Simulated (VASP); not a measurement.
As3Ru: single point with PBE

Crystal: As3Ru.

```xyz
4
Lattice="0.0000 3.2062 3.2062 3.2062 0.0000 3.2062 3.2062 3.2062 0.0000" Properties=species:S:1:pos:R:3 pbc="T T T"
As    3.2062    3.2062    3.2062
As    1.6031    1.6031    1.6031
As    4.8093    4.8093    4.8093
Ru    0.0000    0.0000    0.0000
```

The cell was built by a generator and needn't be a form met in nature.

| Property | Result |
| --- | --- |
| Program | VASP 6.6.1 |
| Task | single point |
| Functional | PBE |
| Potentials or basis | VASP PAW PBE potentials, release 64 (As, Ru_pv) |
| Cutoff | 520 eV |
| k mesh | 4 × 4 × 4 |
| Occupations | gaussian, width 0.1 eV |
| Spin | no spin polarisation |

* Pressure: 0.1 GPa
* Band gap on the k mesh: none (metal or under the smearing width)

Levels at points of the mesh, in eV from the Fermi level:
| k point | band 10 | band 11 | band 12 | band 13 | band 14 | band 15 | band 16 | band 17 | band 18 | band 19 |
| --- | --- | --- | --- | --- | --- | --- | --- | --- | --- | --- |
| (0.00, 0.00, 0.00) | -3.13 | -3.13 | -3.13 | -1.91 | -1.91 | 1.21 | 1.21 | 1.21 | 1.80 | 1.80 |
| (0.50, 0.00, 0.00) | -2.50 | -2.50 | -2.01 | -2.01 | -0.01 | 0.46 | 0.46 | 0.87 | 3.26 | 4.89 |
| (0.50, 0.50, 0.00) | -2.18 | -2.18 | -1.42 | -0.96 | -0.05 | 1.06 | 2.66 | 2.82 | 2.82 | 3.22 |

It took 24 s on 1 thread of Intel(R) Xeon(R) Platinum 8488C (Sapphire Rapids) (shared host), peak memory 0.2 GiB.

Caveat: the k mesh is coarse (spacing up to 0.42 Å⁻¹), so the values aren't converged.
